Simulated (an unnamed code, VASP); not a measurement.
# PbO2 in two plane-wave programs, part 2 of 2

One calculation is typed for both programs; each brings its own data sets. How far apart do they land? Of the first pair: The structure shown is the start of the unnamed-code relaxation below; VASP solves that cell, so the two are compared at the walk's first step.

VASP 6.6.1 and the unnamed code.

So far: The starting structure; the unnamed code: relaxation, PBE; VASP: single point, PBE, start cell, pair 1.

## 3. VASP: single point, PBE, start cell, pair 1 (continued)

Level of this step: PBE; plane waves and PAW (Pb_d, O) (VASP).

Numbers of over 12 decimals in the logs are rounded to 6 here.

OUTCAR, selected parts (step 3):

```text
ion  position               nearest neighbor table
   1  0.333  0.667  0.348-   3 2.18   2 2.21   2 2.25   3 2.33   3 2.37   2 2.40
   2  0.618  0.301  0.393-   1 2.21   1 2.25   1 2.40
   3  0.715  0.366  0.303-   1 2.18   1 2.33   1 2.37

  LATTYP: Found a hexagonal cell.
 ALAT       =     3.2725000000
 C/A-ratio  =     8.7700534759

 Subroutine GETGRP returns: Found  1 space group operations
 (whereof  1 operations were pure point group operations)

The static configuration has the point symmetry C_1 .

 Found    164 irreducible k-points:

   k-points           NKPTS =    164   k-points in BZ     NKDIM =    164   number of bands    NBANDS=     19

   dimension x,y,z NGX =    24 NGY =   24 NGZ =  216
   dimension x,y,z NGXF=    48 NGYF=   48 NGZF=  432

   ENCUT  =  520.0 eV  38.22 Ry    6.18 a.u.   6.08  6.08 53.36*2*pi/ulx,y,z

   NELECT =      26.0000    total number of electrons

 k-points in reciprocal lattice and weights: Automatic mesh
   0.00000000  0.00000000  0.00000000       0.003
   0.05555556  0.00000000  0.00000000       0.006
   0.00000000  0.05555556  0.00000000       0.006
  -0.05555556  0.05555556  0.00000000       0.006
   0.11111111  0.00000000  0.00000000       0.006
   0.00000000  0.11111111  0.00000000       0.006
  -0.11111111  0.11111111  0.00000000       0.006
   0.16666667 -0.00000000  0.00000000       0.006
   0.00000000  0.16666667  0.00000000       0.006
[...]
-0.38888889 -0.27777778  0.00000000       0.006
   0.33333333  0.33333333  0.00000000       0.006

 dipolmoment           0.000000      0.000000     -0.000241 electrons x Angstroem

 average (electrostatic) potential at core
       1-102.4640       2 -80.3559       3 -80.3520

 E-fermi :  -6.2594

 k-point     1 :       0.0000    0.0000    0.0000
  band No.  band energies     occupation
    ...
      9      -7.4251      2.00000
     10      -7.3931      2.00000
     11      -7.0239      2.00000
     12      -6.9947      2.00000
     13      -6.8448      2.00000
     14      -6.1917      0.31538
     15      -1.1178      0.00000
     16       1.6688      0.00000
     17       1.9263      0.00000
     18       2.0498      0.00000
    ...

 k-point     2 :       0.0556    0.0000    0.0000
  band No.  band energies     occupation
    ...
      9      -7.5647      2.00000
     10      -7.4313      2.00000
     11      -7.1189      2.00000
     12      -6.9935      2.00000
     13      -6.8392      2.00000
     14      -6.0352     -0.05579
     15      -0.9809      0.00000
     16       1.7169      0.00000
     17       1.9813      0.00000
     18       2.1064      0.00000
    ...

 k-point     3 :       0.0000    0.0556    0.0000
  band No.  band energies     occupation
    ...
      9      -7.5509      2.00000
     10      -7.4532      2.00000
     11      -7.0951      2.00000
     12      -7.0180      2.00000
     13      -6.8346      2.00000
     14      -6.0306     -0.05302
     15      -0.9815      0.00000
     16       1.7166      0.00000
     17       1.9816      0.00000
     18       2.1063      0.00000
    ...

  Total        0.4583389      0.3903484     -0.0179591      0.2476503     -0.0059015     -0.0059137
  in kB        2.7588335      2.3495849     -0.1080995      1.4906566     -0.0355225     -0.0355955
  external PRESSURE =       1.6667730 kB  Pullay stress =       0.0000000 kB

  energy-cutoff  :      520.00
  volume of cell :      266.18
      direct lattice vectors                 reciprocal lattice vectors
     3.272500000  0.000000000  0.000000000     0.305576776  0.176424842  0.000000000
    -1.636250000  2.834068000  0.000000000     0.000000000  0.352849685  0.000000000
     0.000000000  0.000000000 28.700000000     0.000000000  0.000000000  0.034843206

 POSITION                                       TOTAL-FORCE (eV/Angst)
 -----------------------------------------------------------------------------------
     -0.00000      1.88938     10.00000         0.190041      0.024654      0.029085
      1.53114      0.85222     11.29018        -0.097710     -0.014657      0.001836
      1.74136      1.03716      8.70982        -0.092331     -0.009997     -0.030921
 -----------------------------------------------------------------------------------
    total drift:                                0.000070      0.000032      0.000293

  FREE ENERGIE OF THE ION-ELECTRON SYSTEM (eV)
  ---------------------------------------------------
  free  energy   TOTEN  =       -14.5500133454 eV

  energy  without entropy=      -14.5566725822  energy(sigma->0) =      -14.55223309

 vacuum level on the upper side and lower side of the slab         2.035         2.040

 total charge
# of ion       s       p       d       tot
------------------------------------------
    1        1.124   0.765   9.966  11.855
    2        1.601   3.267   0.000   4.868
    3        1.601   3.267   0.000   4.869
--------------------------------------------------
tot          4.327   7.299   9.966  21.592

[... 3 further parts left out ...]
```

Methfessel-Paxton smearing is not meant for a cell with a gap.

## 4. Side by side

Known differences besides the potentials themselves: the unnamed code cuts the interaction across the vacuum, VASP repeats the sheet with a dipole correction (LDIPOL); the cutoff is 420 eV in the unnamed code and 520 eV in VASP. Total energies have different zeros and are not compared.

Forces (eV/Å; atoms numbered as in POSCAR):

| atom | unnamed code x, y, z | VASP x, y, z |
| --- | --- | --- |
| Pb1 | 0.187, 0.024, 0.030 | 0.190, 0.025, 0.029 |
| O2 | -0.107, -0.024, -0.039 | -0.098, -0.015, 0.002 |
| O3 | -0.080, 0.000, 0.009 | -0.092, -0.010, -0.031 |

The forces differ by 20 meV/Å r.m.s., which is 25.4 % of the r.m.s. force of 0.080 eV/Å (both taken over all components). Where the cell holds vacuum, a pressure given here is an average over it and none of the material.

## 5. The unnamed code: relaxation, PBE

This run makes the geometry at which the two programs are then compared.

The structure compared here is the end of the unnamed-code relaxation.

This is the run of step 2 again, met here at its other cell.

## 6. VASP: single point, PBE, relaxed cell, pair 2

The same cell, functional, mesh and smearing now go to VASP, with its own data sets.

INCAR

```
SYSTEM = PbO2
PREC = Accurate
ENCUT = 520
EDIFF = 1E-06
NELM = 120
ISMEAR = 1
SIGMA = 0.15
LREAL = .FALSE.
ALGO = Normal
GGA = PE
NBANDS = 19
LORBIT = 11
LWAVE = .FALSE.
LCHARG = .FALSE.
ISIF = 2
LDIPOL = .TRUE.
IDIPOL = 3
DIPOL = 0.5 0.5 0.348
LVHAR = .TRUE.
LASPH = .TRUE.
GGA_COMPAT = .FALSE.
EFERMI = MIDGAP
NELMDL = -8
KPAR = 2
```

POSCAR

```
PbO2
1.0
    3.4140468751     -0.0000038994      0.0000000000
   -1.7070268145      2.9566487672      0.0000000000
    0.0000000000      0.0000000000     28.7000000000
Pb O
1 2
Direct
    0.5555563719      0.7777784260      0.3484324183
    0.2222230386      0.1111117593      0.3854178226
    0.8888897052      0.4444450927      0.3114470139
```

KPOINTS

```
Automatic mesh
0
Gamma
18 18 1
0 0 0
```

PAW data sets: Pb_d and O (PBE family, release 64).

On the command line:

```console
mpirun -np 2 vasp_std
```

The program printed:

```text
[... set-up lines as in an earlier step ...]
 entering main loop
       N       E                     dE             d eps       ncg     rms          rms(c)
DAV:   1     0.268204328384E+03    0.26820E+03   -0.10488E+04  1542   0.103E+03
DAV:   2     0.227425934389E+02   -0.24546E+03   -0.23623E+03  1955   0.284E+02
DAV:   3    -0.169558520781E+02   -0.39698E+02   -0.39130E+02  1758   0.133E+02
DAV:   4    -0.183553219618E+02   -0.13995E+01   -0.13984E+01  1936   0.357E+01
[...]
DAV:  22    -0.156398554080E+02   -0.15521E-05   -0.17935E-08  1731   0.126E-03    0.284E-04
DAV:  23    -0.156398571224E+02   -0.17144E-05   -0.25042E-08  1475   0.852E-04    0.647E-05
DAV:  24    -0.156398574704E+02   -0.34795E-06   -0.14752E-09  1529   0.303E-04
   1 F= -.15639857E+02 E0= -.15639949E+02  d E =0.274929E-03
```

OUTCAR, selected parts (step 6):

```text
  Total        0.1027409      0.1027406      0.0121493     -0.0000002      0.0000000      0.0000000
  in kB        0.5682027      0.5682009      0.0671911     -0.0000013      0.0000000      0.0000000
  external PRESSURE =       0.4011982 kB  Pullay stress =       0.0000000 kB

 POSITION                                       TOTAL-FORCE (eV/Angst)
 -----------------------------------------------------------------------------------
      0.56901      2.29962     10.00001        -0.000000     -0.000000      0.000000
      0.56901      0.32852     11.06149         0.000000     -0.000000      0.034030
      2.27603      1.31406      8.93853        -0.000000      0.000000     -0.034030
 -----------------------------------------------------------------------------------
    total drift:                                0.000229     -0.000016      0.000117

  FREE ENERGIE OF THE ION-ELECTRON SYSTEM (eV)
  ---------------------------------------------------
  free  energy   TOTEN  =       -15.6398574704 eV

  energy  without entropy=      -15.6401323989  energy(sigma->0) =      -15.63994911

[... 3 further parts left out ...]
[key lines of the parts left out:]
E-fermi :  -5.1149
```

The run ends at a pressure of 0.04 GPa, with forces up to 0.034 eV/Å.

## 7. Side by side

The two programs side by side:

| quantity | unnamed code | VASP | difference |
| --- | --- | --- | --- |
| gap on the k mesh (eV) | 1.282 | 1.261 | +0.021 |

The largest component of a force difference here is 34 meV/Å. A gap on the mesh is an upper bound, since the band edges may lie between its points; neither run holds spin-orbit coupling, which can move the band edges of a compound of Pb. Where the cell holds vacuum, a pressure given here is an average over it and none of the material.

## 8. What came out

```
r.m.s. force difference (single point, PBE, start cell, pair 1)   : 20 meV/Å
r.m.s. force difference (single point, PBE, relaxed cell, pair 2) : 16 meV/Å
```

What this shows: The r.m.s. force difference is 20 meV/Å (single point, PBE, start cell, pair 1), beyond the 12 meV/Å picked in this series as the mark of a large difference. What causes the difference of the single point, PBE, start cell, pair 1 pair stays open here. What causes the difference of the single point, PBE, relaxed cell, pair 2 pair stays open here. Such differences can come from data sets, numerical settings and the points named under the comparisons, not from the functional's error against experiment.

[Lines on the potential files, build, host, timing and source positions are cut from VASP's logs without a mark.]

[Logs are printed without paths, hosts, clocks, repeated set-up lines and the standing remarks that a program may print on its own settings, such as how far it seeks lower states.]

[Hosts, paths, dates, database ids (printed as entryN), source tags and the programs' standing remarks are cut or masked in the printed files.]

[VASP runs that did not converge can be left out without a line of their own.]
